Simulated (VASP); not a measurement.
# LuGe2 in VASP: single point with PBE

Aim: the single point of LuGe2 with PBE.

All numbers are computed with VASP 6.6.1; they aren't measurements. Logs are shortened: lines on timing, memory, paths and dates and some standing lists are left out, and cuts for length are marked.

## Step 1: The cell of the first run

The typed cell holds 3 atoms: a = 3.902 Å, b = 3.902 Å, c = 4.214 Å, α = 90.00°, β = 90.00°, γ = 120.00°.

## Step 2: Single point, PBE

The input, INCAR:

```
SYSTEM = LuGe2
PREC = Accurate ; ENCUT = 600
EDIFF = 1E-6 ; ISMEAR = -1
SIGMA = 0.1 ; LREAL = .FALSE.
LASPH = .TRUE. ; NELM = 120
ALGO = Normal ; ISIF = 2
LWAVE = .FALSE. ; LCHARG = .FALSE.
GGA = PE ; NBANDS = 34
GGA_COMPAT = .FALSE.
```

The input, KPOINTS:

```
Automatic mesh
0
G
  10 10 8
  0 0 0
```

The input, POSCAR:

```
LuGe2
1.0
    3.9022730000      0.0000000000      0.0000000000
   -1.9511360000      3.3794720000      0.0000000000
    0.0000000000      0.0000000000      4.2144540000
Lu Ge
1 2
Direct
    0.0000000000      0.0000000000      0.0000000000
    0.3333000000      0.6667000000      0.5000000000
    0.6666000000      0.3333000000      0.5000000000
```

Potentials or basis: VASP PAW PBE potentials, release 64 (Lu, Ge_d).

Command:

```
cat potpaw_PBE.64/Lu/POTCAR potpaw_PBE.64/Ge_d/POTCAR > POTCAR
mpirun -np 1 vasp_std > vasp.out
```

OUTCAR:

```text
SYSTEM = LuGe2
   PREC = Accurate
   ENCUT = 600
   EDIFF = 1E-6
   ISMEAR = -1
   LREAL = .FALSE.
   LASPH = .TRUE.
   NELM = 120
   ISIF = 2
   GGA = PE

 ion  position               nearest neighbor table
   1  0.000  0.000  0.000-   2 3.08   2 3.08   3 3.08   3 3.08   3 3.08   3 3.08   2 3.08   2 3.08
                             2 3.08   2 3.08   3 3.08   3 3.08
   2  0.333  0.667  0.500-   3 2.25   3 2.25   3 2.25   1 3.08   1 3.08   1 3.08   1 3.08   1 3.08
                             1 3.08
   3  0.667  0.333  0.500-   2 2.25   2 2.25   2 2.25   1 3.08   1 3.08   1 3.08   1 3.08   1 3.08
                             1 3.08

  LATTYP: Found a hexagonal cell.
 ALAT       =     3.9022730000
 C/A-ratio  =     1.0799997847

  Lattice vectors:

 A1 = (   3.9022730000,   0.0000000000,   0.0000000000)
 A2 = (  -1.9511360000,   3.3794720000,   0.0000000000)
 A3 = (   0.0000000000,   0.0000000000,   4.2144540000)

Analysis of symmetry for initial positions (statically):
=====================================================================
 Subroutine PRICEL returns:
 Original cell was already a primitive cell.

 Routine SETGRP: Setting up the symmetry group for a
 hexagonal supercell.

 Subroutine GETGRP returns: Found  4 space group operations
 (whereof  4 operations were pure point group operations)
 out of a pool of 24 trial point group operations.

The static configuration has the point symmetry C_2v.

Analysis of symmetry for dynamics (positions and initial velocities):
=====================================================================
 Subroutine PRICEL returns:
 Original cell was already a primitive cell.

 Routine SETGRP: Setting up the symmetry group for a
 hexagonal supercell.

 Subroutine GETGRP returns: Found  4 space group operations
 (whereof  4 operations were pure point group operations)
 out of a pool of 24 trial point group operations.

The dynamic configuration has the point symmetry C_2v.

 Subroutine INISYM returns: Found  4 space group operations
 (whereof  4 operations are pure point group operations),
 and found     1 'primitive' translations

----------------------------------------------------------------------------------------

                                     Primitive cell

  volume of cell :      55.5786

[... 84 lines left out ...]
   ISPIN  =      1    spin polarized calculation?
   LNONCOLLINEAR =      F non collinear calculations
   LSORBIT =      F    spin-orbit coupling
   LASPH  =      T    aspherical Exc in radial PAW
   ENCUT  =  600.0 eV  44.10 Ry    6.64 a.u.   7.79  7.79  8.42*2*pi/ulx,y,z
   NELM   =    120;   NELMIN=  2; NELMDL= -5     # of ELM steps
   EDIFF  = 0.1E-05   stopping-criterion for ELM
   LREAL  =      F    real-space projection
   EDIFFG = 0.1E-04   stopping-criterion for IOM
   NSW    =      0    number of steps for IOM
   IBRION =     -1    ionic relax: 0-MD 1-quasi-New 2-CG
   NFREE  =      0    steps in history (QN), initial steepest desc. (CG)
   ISIF   =      2    stress and relaxation
   ISYM   =      2    0-nonsym 1-usesym 2-fastsym
   POTIM  = 0.5000    time-step for ionic-motion
   TEBEG  =    0.0;   TEEND  =   0.0 temperature during run
   PSTRESS=    0.0 pullay stress
   NELECT =      53.0000    total number of electrons
   NUPDOWN=      -1.0000    fix difference up-down
   EMIN   =  10.00;   EMAX   =-10.00  energy-range for DOS
   EFERMI =   0.00;   METHOD = LEGACY
   ISMEAR =    -1;   SIGMA  =   0.10  broadening in eV -4-tet -1-fermi 0-gaus
   EFERMI_NEDOS =   21; number of points for ismear=-14 and -15
   IALGO  =     38    algorithm
   IMIX   =      4    mixing-type and parameters
     AMIX     =   0.40;   BMIX     =  1.00
     AMIX_MAG =   1.60;   BMIX_MAG =  1.00
  volume/ion in A,a.u.               =      18.53       125.02
  Fermi-wavevector in a.u.,A,eV,Ry     =   1.611378  3.045063 35.328072  2.596540
  Thomas-Fermi vector in A             =   2.706778
   LORBIT       =      0    0 simple, 1 ext, 2 COOP (PROOUT), +10 PAW based schemes
   GGA     = PE    functional components
   LHFCALC =     F    Hartree Fock is set to
   AEXX    =    0.0000 exact exchange contribution
   IVDW    =     0    specifies the selected vdW correction
   LEPSILON=     F    determine dielectric tensor
   LRPA    =     F    only Hartree local field effects (RPA)
 non-spin polarized calculation
  energy-cutoff  :      600.00
  volume of cell :       55.58
 maximum number of plane-waves:      1875
   NGX = 15   NGY = 15   NGZ = 17

 number of electron      52.9999998 magnetization

 Free energy of the ion-electron system (eV)
  ---------------------------------------------------
  ext. energy  EPLUGINS =         0.00000000
  ---------------------------------------------------
  free energy    TOTEN  =       -13.38539547 eV

  energy without entropy =      -13.33612905  energy(sigma->0) =      -13.36076226

 E-fermi :   6.9599     XC(G=0): -11.8595

 val. band max:        6.9551601786   @ k =  -0.1000   0.4000   0.5000
 cond. band min:       6.9833495337   @ k =   0.2000   0.1000   0.0000
 fundamental gap:      0.0281893552
 Fermi energy:         6.9598979094

 k-point     1 :       0.0000    0.0000    0.0000
  band No.  band energies     occupation
      1     -49.9738      2.00000
      2     -20.6964      2.00000
      3     -20.6050      2.00000
      4     -20.6049      2.00000
      5     -18.5614      2.00000
      6     -18.5612      2.00000
[... 877 lines left out ...]
     33      11.7163      0.00000
     34      13.3668      0.00000

 [... further k-points ...]

------------------------ aborting loop because EDIFF is reached ----------------------------------------

  FORCE on cell =-STRESS in cart. coord.  units (eV):
  Direction    XX          YY          ZZ          XY          YZ          ZX
  --------------------------------------------------------------------------------------
  -------------------------------------------------------------------------------------
  Total        9.9614947      9.9709551     -0.8108874      0.0000015      0.0000000      0.0000000
  in kB      287.1622008    287.4349171    -23.3756295      0.0000425      0.0000000      0.0000000
  external PRESSURE =     183.7404961 kB  Pullay stress =       0.0000000 kB

 VOLUME and BASIS-vectors are now :
 -----------------------------------------------------------------------------
  energy-cutoff  :      600.00
  volume of cell :       55.58
      direct lattice vectors                 reciprocal lattice vectors
     3.902273000  0.000000000  0.000000000     0.256260902  0.147952068  0.000000000
    -1.951136000  3.379472000  0.000000000     0.000000000  0.295904212  0.000000000
     0.000000000  0.000000000  4.214454000     0.000000000  0.000000000  0.237278661

 POSITION                                       TOTAL-FORCE (eV/Angst)
 -----------------------------------------------------------------------------------
      0.00000      0.00000      0.00000        -0.000546      0.000000      0.000000
     -0.00019      2.25309      2.10723         0.000273     -0.003947      0.000000
      1.95094      1.12638      2.10723         0.000273      0.003947      0.000000
 -----------------------------------------------------------------------------------
    total drift:                               -0.000002     -0.000000      0.000000

  FREE ENERGIE OF THE ION-ELECTRON SYSTEM (eV)
  ---------------------------------------------------
  free  energy   TOTEN  =       -13.3853954749 eV

  energy  without entropy=      -13.3361290459  energy(sigma->0) =      -13.36076226
```

OSZICAR:

```text
N       E                     dE             d eps       ncg     rms          rms(c)
DAV:   1     0.383387910510E+03    0.38339E+03   -0.24724E+04 13946   0.558E+03
DAV:   2     0.481839156597E+02   -0.33520E+03   -0.32504E+03 10876   0.779E+02
DAV:   3    -0.103588189508E+02   -0.58543E+02   -0.57916E+02 10990   0.193E+02
DAV:   4    -0.137110774613E+02   -0.33523E+01   -0.33238E+01 14646   0.498E+01
DAV:   5    -0.138224827191E+02   -0.11141E+00   -0.11125E+00 15600   0.775E+00    0.704E+00
DAV:   6    -0.134671833269E+02    0.35530E+00   -0.75863E-01 18142   0.192E+01    0.374E+00
DAV:   7    -0.133923211155E+02    0.74862E-01   -0.27508E-01 16744   0.451E+00    0.876E-01
DAV:   8    -0.133856122962E+02    0.67088E-02   -0.27408E-02 16800   0.234E+00    0.170E-01
DAV:   9    -0.133853493415E+02    0.26295E-03   -0.25814E-03 17326   0.814E-01    0.844E-02
DAV:  10    -0.133854130522E+02   -0.63711E-04   -0.66202E-04 16340   0.363E-01    0.289E-02
DAV:  11    -0.133853936662E+02    0.19386E-04   -0.12468E-04 16366   0.146E-01    0.431E-03
DAV:  12    -0.133853951185E+02   -0.14523E-05   -0.21029E-05 14858   0.444E-02    0.416E-03
DAV:  13    -0.133853954749E+02   -0.35643E-06   -0.58066E-06 10456   0.224E-02
   1 F= -.13385395E+02 E0= -.13360762E+02  d E =-.492664E-01
```

stdout:

```text
POSCAR found type information on POSCAR LuGe
 POSCAR found :  2 types and       3 ions
 scaLAPACK will be used
 LDA part: xc-table for (Slater+PW92), standard interpolation
 POSCAR, INCAR and KPOINTS ok, starting setup
 FFT: planning ... GRIDC
 FFT: planning ... GRID_SOFT
 FFT: planning ... GRID
 WAVECAR not read
 entering main loop
```

Wall time 6.2 min (1 thread of Intel Xeon 8481C, shared host); peak memory 0.45 GiB.

What came out:

| Property | Result |
| --- | --- |
| Free energy | -13.3854 eV |
| Pressure | 18.4 GPa |
| Largest force | 0.004 eV/Å |
| Band gap on the k mesh | zero (an odd number of electrons rules out a gap without spin polarisation) |

Forces on the atoms (eV/Å):
```
Lu  -0.001  0.000  0.000
Ge   0.000 -0.004  0.000
Ge   0.000  0.004  0.000
```

Caveat: the stress differs along the axes, from -2 to 29 GPa; spin-orbit coupling is left out, which moves the levels of the heavy elements; an odd number of electrons without spin polarisation forces a metal; a magnetic or distorted state may lie lower.

The gap in the log of VASP goes by the Fermi energy; the results here count the filled bands.